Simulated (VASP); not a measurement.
OSZICAR of a VASP run on Eu (relaxed from the simple-cubic structure, space group Pm-3m):

OSZICAR:
```
...
RMM:  19    -0.308450081900E+02    0.56364E-10    0.94419E-07  1372   0.139E-04
RMM:  20    -0.308450081902E+02   -0.21421E-09    0.72683E-07  1351   0.140E-04
 Linear response to external field (no local field effect), progress :
  Direction:   1
       N       E                     dE             d eps       ncg     rms          rms(c)
RMM:   1    -0.665678464639E+01   -0.66568E+01    0.39432E+01  1947   0.983E+01
RMM:   2    -0.602686449603E+02   -0.53612E+02    0.11939E+02  3097   0.666E+00
RMM:   3    -0.723532621755E+02   -0.12085E+02   -0.71713E-01  3605   0.178E+00
RMM:   4    -0.723470824982E+02    0.61797E-02   -0.93389E-02  4023   0.431E-01
RMM:   5    -0.723388158478E+02    0.82667E-02    0.12406E-02  4007   0.810E-02
RMM:   6    -0.723401762806E+02   -0.13604E-02   -0.26433E-04  3934   0.216E-02
RMM:   7    -0.723400758324E+02    0.10045E-03    0.79509E-04  3726   0.585E-03
RMM:   8    -0.723401493948E+02   -0.73562E-04    0.71700E-05  3128   0.133E-03
RMM:   9    -0.723401779681E+02   -0.28573E-04   -0.21357E-04  2754   0.358E-04
RMM:  10    -0.723401581467E+02    0.19821E-04   -0.15281E-05  2172   0.112E-04
RMM:  11    -0.723401518689E+02    0.62778E-05    0.47500E-05  1763   0.614E-05
RMM:  12    -0.723401619891E+02   -0.10120E-04   -0.53698E-05  1399   0.516E-05
RMM:  13    -0.723401565747E+02    0.54144E-05    0.44067E-07  1168   0.472E-05
RMM:  14    -0.723401566101E+02   -0.35323E-07    0.87490E-08  1013   0.486E-05
RMM:  15    -0.723401566189E+02   -0.88610E-08   -0.11570E-09   912   0.482E-05
 Linear response to external field (no local field effect), progress :
  Direction:   2
       N       E                     dE             d eps       ncg     rms          rms(c)
RMM:   1    -0.694754665389E+00   -0.69475E+00   -0.34604E+00  1934   0.976E+01
RMM:   2    -0.535369893920E+01   -0.46589E+01    0.10945E+01  3138   0.622E+00
RMM:   3    -0.646821316588E+01   -0.11145E+01    0.43209E-03  3549   0.178E+00
RMM:   4    -0.648442146535E+01   -0.16208E-01   -0.26131E-02  4145   0.529E-01
RMM:   5    -0.648505385873E+01   -0.63239E-03   -0.10572E-03  4040   0.103E-01
RMM:   6    -0.648509951570E+01   -0.45657E-04   -0.24252E-04  4056   0.286E-02
RMM:   7    -0.648508243799E+01    0.17078E-04    0.77805E-05  3695   0.779E-03
RMM:   8    -0.648509028744E+01   -0.78495E-05    0.22482E-05  3158   0.161E-03
RMM:   9    -0.648509230095E+01   -0.20135E-05    0.34023E-06  2775   0.394E-04
RMM:  10    -0.648509264659E+01   -0.34564E-06    0.30255E-08  2353   0.123E-04
RMM:  11    -0.648509265072E+01   -0.41385E-08   -0.12635E-08  1829   0.626E-05
 Linear response to external field (no local field effect), progress :
  Direction:   3
       N       E                     dE             d eps       ncg     rms          rms(c)
RMM:   1    -0.343998777052E+00   -0.34400E+00   -0.60253E+00  1939   0.958E+01
RMM:   2    -0.321900534806E+01   -0.28750E+01    0.69251E+00  3112   0.473E+00
RMM:   3    -0.392546702869E+01   -0.70646E+00    0.35409E-03  3499   0.147E+00
RMM:   4    -0.393540042697E+01   -0.99334E-02   -0.18069E-02  4049   0.444E-01
RMM:   5    -0.393596074762E+01   -0.56032E-03   -0.14413E-03  3936   0.126E-01
RMM:   6    -0.393601632975E+01   -0.55582E-04   -0.31138E-04  4013   0.372E-02
RMM:   7    -0.393599927467E+01    0.17055E-04    0.73451E-05  3560   0.114E-02
RMM:   8    -0.393600815931E+01   -0.88846E-05    0.20923E-05  3203   0.260E-03
RMM:   9    -0.393601008360E+01   -0.19243E-05    0.37694E-06  2761   0.554E-04
RMM:  10    -0.393601047241E+01   -0.38882E-06    0.10291E-08  2387   0.160E-04
RMM:  11    -0.393601047377E+01   -0.13542E-08    0.97617E-10  1900   0.675E-05
 Linear response to external field, progress :
  Direction:   1
       N       E                     dE             d eps       ncg     rms          rms(c)
RMM:   1    -0.256517928065E+01   -0.25652E+01    0.99822E+00  4646   0.972E+01
RMM:   2    -0.229471361901E+02   -0.20382E+02    0.45753E+01  7396   0.587E+00    0.450E+00
RMM:   3    -0.275768235750E+02   -0.46297E+01   -0.28305E-01  8236   0.226E+00    0.278E+00
RMM:   4    -0.279557319167E+02   -0.37891E+00   -0.87919E-02  9112   0.200E+00    0.292E-01
RMM:   5    -0.279663262708E+02   -0.10594E-01   -0.10321E-02  8889   0.596E-01    0.171E-01
RMM:   6    -0.279793135575E+02   -0.12987E-01    0.25581E-03  8619   0.300E-01    0.391E-02
RMM:   7    -0.279822042880E+02   -0.28907E-02   -0.20291E-03  9607   0.852E-02    0.486E-03
RMM:   8    -0.279815735868E+02    0.63070E-03    0.67442E-03  9423   0.233E-02    0.230E-03
RMM:   9    -0.279819784947E+02   -0.40491E-03    0.21967E-03  9413   0.650E-03    0.641E-04
RMM:  10    -0.279821829693E+02   -0.20447E-03    0.13716E-03  8890   0.296E-03    0.120E-04
RMM:  11    -0.279823195358E+02   -0.13657E-03    0.11318E-05  9419   0.968E-04    0.653E-05
RMM:  12    -0.279823177032E+02    0.18326E-05   -0.18652E-06  8435   0.314E-04    0.865E-06
 Linear response to external field, progress :
  Direction:   2
       N       E                     dE             d eps       ncg     rms          rms(c)
RMM:   1    -0.256517930796E+01   -0.25652E+01    0.99822E+00  4646   0.972E+01
RMM:   2    -0.229449591009E+02   -0.20380E+02    0.45777E+01  7402   0.587E+00    0.450E+00
RMM:   3    -0.275768304312E+02   -0.46319E+01   -0.28276E-01  8234   0.226E+00    0.278E+00
RMM:   4    -0.279557753017E+02   -0.37894E+00   -0.88077E-02  9118   0.200E+00    0.292E-01
RMM:   5    -0.279663570936E+02   -0.10582E-01   -0.10374E-02  8888   0.597E-01    0.171E-01
RMM:   6    -0.279793381008E+02   -0.12981E-01    0.25682E-03  8629   0.300E-01    0.391E-02
RMM:   7    -0.279822302599E+02   -0.28922E-02   -0.20109E-03  9628   0.853E-02    0.485E-03
RMM:   8    -0.279816032212E+02    0.62704E-03    0.67201E-03  9433   0.234E-02    0.230E-03
RMM:   9    -0.279819752815E+02   -0.37206E-03    0.24901E-03  9427   0.650E-03    0.639E-04
RMM:  10    -0.279821946788E+02   -0.21940E-03    0.15220E-03  8886   0.294E-03    0.120E-04
RMM:  11    -0.279823449345E+02   -0.15026E-03    0.15741E-05  9409   0.963E-04    0.657E-05
RMM:  12    -0.279823439814E+02    0.95311E-06   -0.19219E-06  8450   0.316E-04    0.843E-06
 Linear response to external field, progress :
  Direction:   3
       N       E                     dE             d eps       ncg     rms          rms(c)
RMM:   1    -0.256517941375E+01   -0.25652E+01    0.99822E+00  4647   0.972E+01
RMM:   2    -0.229457291061E+02   -0.20381E+02    0.45768E+01  7389   0.587E+00    0.450E+00
RMM:   3    -0.275768419735E+02   -0.46311E+01   -0.28407E-01  8216   0.226E+00    0.278E+00
RMM:   4    -0.279557795240E+02   -0.37894E+00   -0.88264E-02  9102   0.200E+00    0.292E-01
RMM:   5    -0.279663168806E+02   -0.10537E-01   -0.10383E-02  8879   0.596E-01    0.171E-01
RMM:   6    -0.279793209929E+02   -0.13004E-01    0.25716E-03  8612   0.300E-01    0.391E-02
RMM:   7    -0.279821932028E+02   -0.28722E-02   -0.20127E-03  9598   0.853E-02    0.489E-03
RMM:   8    -0.279815698499E+02    0.62335E-03    0.67282E-03  9433   0.233E-02    0.232E-03
RMM:   9    -0.279819447950E+02   -0.37495E-03    0.24965E-03  9378   0.659E-03    0.643E-04
RMM:  10    -0.279821642001E+02   -0.21941E-03    0.15270E-03  8843   0.307E-03    0.122E-04
RMM:  11    -0.279823158018E+02   -0.15160E-03    0.15090E-05  9431   0.995E-04    0.683E-05
RMM:  12    -0.279823142590E+02    0.15429E-05   -0.19443E-06  8475   0.316E-04    0.911E-06
 Linear response DOF=           1
 Linear response progress:
  Degree of freedom:   1/  1
       N       E                     dE             d eps       ncg     rms          rms(c)
RMM:   1    -0.101854423002E+00   -0.10185E+00   -0.12475E+00  4635   0.530E+01
RMM:   2    -0.617110888450E-01    0.40143E-01   -0.76514E-02  8781   0.203E+00    0.414E-02
RMM:   3    -0.621748128603E-01   -0.46372E-03   -0.23493E-03  8539   0.501E-01    0.167E-02
RMM:   4    -0.622091241142E-01   -0.34311E-04   -0.22358E-04  9516   0.120E-01    0.104E-02
RMM:   5    -0.622497155023E-01   -0.40591E-04   -0.23361E-05  9301   0.484E-02    0.285E-03
RMM:   6    -0.622455517829E-01    0.41637E-05   -0.22066E-06  9636   0.158E-02    0.133E-03
RMM:   7    -0.622427553577E-01    0.27964E-05   -0.40251E-07  9714   0.615E-03    0.299E-04
RMM:   8    -0.622416426295E-01    0.11127E-05   -0.44386E-08 10311   0.160E-03    0.138E-04
RMM:   9    -0.622413452525E-01    0.29738E-06   -0.63150E-09  9323   0.790E-04    0.499E-05
RMM:  10    -0.622413988895E-01   -0.53637E-07   -0.46561E-09  9565   0.289E-04    0.824E-06
RMM:  11    -0.622414469979E-01   -0.48108E-07   -0.39085E-09 10507   0.793E-05    0.265E-06
RMM:  12    -0.622414468912E-01    0.10673E-09   -0.10013E-09 10014   0.290E-05    0.112E-06
 Linear response finished
```

**Question.** Which electronic solver shows in the log?

**Answer.** It is RMM-DIIS, here in the linear-response steps. It doesn't show the ground state's solver: the INCAR had ALGO = Normal, which uses blocked Davidson there.

**Question.** Can the final energy be trusted as converged?

**Answer.** The calculation finished and met its thresholds on a 14×14×14 k-mesh, which says nothing of convergence with the mesh. The E column in the linear-response blocks is not the crystal's total energy. The run found a metal, for which the response to a static field gives no meaningful dielectric constant. It stopped with EDIFF = 1E-8, NELM = 100 (PBEsol GGA, plane waves, VASP's PBE PAW potentials (set 64)). The 4f electrons are frozen in the core of the lanthanide potential, so the 4f levels and their magnetism are missing.

The structure was generated: Eu was put into the simple-cubic type (Pm-3m), which need not be its known phase. It was relaxed first, which changed the volume by -34 %.
